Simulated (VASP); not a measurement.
VASP 6.6.1 run: SnPbO3

INCAR

```
IBRION = -1
ISYM = -1
NBANDS = 31
NSW = 0
ISIF = 2
GGA = PE
NELM = 120
ENCUT = 250
LASPH = .TRUE.
PREC = Accurate
SIGMA = 0.02
ISMEAR = -1
LCHARG = .FALSE.
EDIFF = 1E-7
LWAVE = .FALSE.
LREAL = .FALSE.
```

KPOINTS

```
KPOINTS created by Atomic Simulation Environment
0
Gamma
4 4 4
0 0 0
```

POSCAR

```
Pb Sn O
 1.0000000000000000
     4.0755601958636696    0.0000000000000000   -0.0000000000000000
     0.0000000000000000    4.0755601958636696    0.0000000000000000
    -0.0000000000000000    0.0000000000000000    4.0755601958636696
 Pb  Sn  O
   1   1   3
Cartesian
  0.0000000000000000 -0.0000000000000000  0.0000000000000000
  2.0377800979318348  2.0377800979318348  2.0377800979318348
  2.0377800979318348  2.0377800979318348 -0.0000000000000000
  2.0377800979318348  0.0000000000000000  2.0377800979318348
 -0.0000000000000000  2.0377800979318348  2.0377800979318348
```

The recommended PBE PAW datasets give the neutral cell 46 valence electrons.

Command

```
mpirun -np 1 vasp_std
```

OSZICAR

```
N       E                     dE             d eps       ncg     rms          rms(c)
DAV:   1     0.390457909428E+03    0.39046E+03   -0.15224E+04  4315   0.130E+03
DAV:   2     0.105230899575E+02   -0.37993E+03   -0.35933E+03  4318   0.403E+02
DAV:   3    -0.321513856791E+02   -0.42674E+02   -0.41954E+02  4818   0.142E+02
DAV:   4    -0.334705322181E+02   -0.13191E+01   -0.13168E+01  4423   0.269E+01
DAV:   5    -0.335094215946E+02   -0.38889E-01   -0.38885E-01  5488   0.446E+00    0.120E+01
DAV:   6    -0.302174654920E+02    0.32920E+01   -0.69915E+00  5530   0.340E+01    0.631E+00
DAV:   7    -0.300636278117E+02    0.15384E+00   -0.88201E-01  4445   0.485E+00    0.336E+00
DAV:   8    -0.299824722721E+02    0.81156E-01   -0.17452E-01  4759   0.327E+00    0.489E-01
DAV:   9    -0.299767303171E+02    0.57420E-02   -0.31172E-02  6016   0.196E+00    0.131E-01
DAV:  10    -0.299771437597E+02   -0.41344E-03   -0.48803E-03  5908   0.671E-01    0.548E-02
DAV:  11    -0.299771368015E+02    0.69582E-05   -0.26487E-04  4913   0.158E-01    0.260E-02
DAV:  12    -0.299771323421E+02    0.44594E-05   -0.11651E-04  5949   0.998E-02    0.169E-02
DAV:  13    -0.299771316640E+02    0.67802E-06   -0.12826E-05  4469   0.285E-02    0.671E-03
DAV:  14    -0.299771309129E+02    0.75114E-06   -0.83870E-07  4519   0.665E-03    0.236E-03
DAV:  15    -0.299771305380E+02    0.37489E-06   -0.27788E-07  3679   0.522E-03    0.773E-04
DAV:  16    -0.299771304944E+02    0.43618E-07   -0.56639E-08  2243   0.170E-03
   1 F= -.29977130E+02 E0= -.29977130E+02  d E =-.328373E-12
```

From OUTCAR

```
k-points           NKPTS =     64   k-points in BZ     NKDIM =     64   number of bands    NBANDS=     31

   NELECT =      46.0000    total number of electrons

   dimension x,y,z NGX =    24 NGY =   24 NGZ =   24
   dimension x,y,z NGXF=    48 NGYF=   48 NGZF=   48

  energy-cutoff  :      250.00
  volume of cell :       67.70
      direct lattice vectors                 reciprocal lattice vectors
     4.075560196  0.000000000  0.000000000     0.245365042  0.000000000  0.000000000
     0.000000000  4.075560196  0.000000000     0.000000000  0.245365042  0.000000000
     0.000000000  0.000000000  4.075560196     0.000000000  0.000000000  0.245365042

 k-points in reciprocal lattice and weights: KPOINTS created by Atomic Simulation Env
   0.00000000  0.00000000  0.00000000       0.016
   0.25000000  0.00000000  0.00000000       0.016
   0.50000000  0.00000000  0.00000000       0.016
  -0.25000000  0.00000000  0.00000000       0.016
   0.00000000  0.25000000  0.00000000       0.016
   0.25000000  0.25000000  0.00000000       0.016
   0.50000000  0.25000000  0.00000000       0.016
  -0.25000000  0.25000000  0.00000000       0.016
   ...

 E-fermi :   6.7452

 k-point     1 :       0.0000    0.0000    0.0000
  band No.  band energies     occupation
      1     -14.3645      2.00000
      2     -14.3645      2.00000
      3     -13.3143      2.00000
      4     -13.3143      2.00000
      5     -13.3143      2.00000
      6     -12.3411      2.00000
      7      -9.2924      2.00000
      8      -9.2924      2.00000
      9      -9.0075      2.00000
     10      -9.0075      2.00000
     11      -9.0075      2.00000
     12      -8.5652      2.00000
     13      -8.5652      2.00000
     14       0.4110      2.00000
     15       1.0178      2.00000
     16       1.0178      2.00000
     17       1.0178      2.00000
     18       4.7582      2.00000
     19       4.7582      2.00000
     20       4.7582      2.00000
     21       5.2168      2.00000
     22       5.2168      2.00000
     23       5.2168      2.00000
     24       7.6634      0.00000
     25      13.4333      0.00000
     26      13.4333      0.00000
     27      13.4333      0.00000
     28      16.1304      0.00000
     29      16.1304      0.00000
     30      18.9909      0.00000
     31      18.9909      0.00000

 k-point     2 :       0.2500    0.0000    0.0000
  band No.  band energies     occupation
      1     -14.3638      2.00000
      2     -14.1877      2.00000
      3     -13.3242      2.00000
      4     -13.3242      2.00000
      5     -13.3133      2.00000
      6     -12.0536      2.00000
      7      -9.7404      2.00000
      8      -9.2113      2.00000
      9      -9.0255      2.00000
     10      -9.0255      2.00000
     11      -9.0076      2.00000
     12      -8.8807      2.00000
     13      -8.6713      2.00000
     14      -0.2678      2.00000
     15       1.2502      2.00000
     16       1.2502      2.00000
     17       1.5885      2.00000
     18       4.6779      2.00000
     19       4.6779      2.00000
     20       4.9901      2.00000
     21       5.0862      2.00000
     22       5.1711      2.00000
     23       5.1711      2.00000
     24       9.3337      0.00000
     25      11.2961      0.00000
     26      12.8266      0.00000
     27      12.8266      0.00000
     28      16.9565      0.00000
     29      18.0342      0.00000
     30      18.6158      0.00000
     31      18.6158      0.00000

 ...

  Total      -27.8326416    -27.8326668    -27.8326559     -0.0000002      0.0000002      0.0000002
  in kB     -658.7233721   -658.7239702   -658.7237120     -0.0000056      0.0000050      0.0000042
  external PRESSURE =    -658.7236848 kB  Pullay stress =       0.0000000 kB

 POSITION                                       TOTAL-FORCE (eV/Angst)
 -----------------------------------------------------------------------------------
      0.00000      0.00000      0.00000        -0.000000     -0.000000      0.000001
      2.03778      2.03778      2.03778         0.000001      0.000000     -0.000001
      2.03778      2.03778      0.00000         0.000000     -0.000000      0.000000
      2.03778      0.00000      2.03778         0.000000     -0.000000      0.000001
      0.00000      2.03778      2.03778        -0.000001      0.000000     -0.000000
 -----------------------------------------------------------------------------------
    total drift:                               -0.000002     -0.000000     -0.000000

  FREE ENERGIE OF THE ION-ELECTRON SYSTEM (eV)
  ---------------------------------------------------
  free  energy   TOTEN  =       -29.9771304944 eV

  energy  without entropy=      -29.9771304944  energy(sigma->0) =      -29.97713049
```

It converged. Results: gap between bands v and c on the k mesh 1.45 eV; least direct gap on the k mesh 2.45 eV; pressure -65.9 GPa. Band v is the last that the valence electrons fill when counted band by band, and c is the next.

These settings aren't sound, so the numbers aren't properties of the crystal.

On sound settings PBE gives a gap of 1.47 eV on its mesh and a pressure of 5.9 GPa for the intended cell.

The run took about 37 s on one core of a shared host (Intel Xeon Platinum 8488C) and held 0.16 GiB at most.
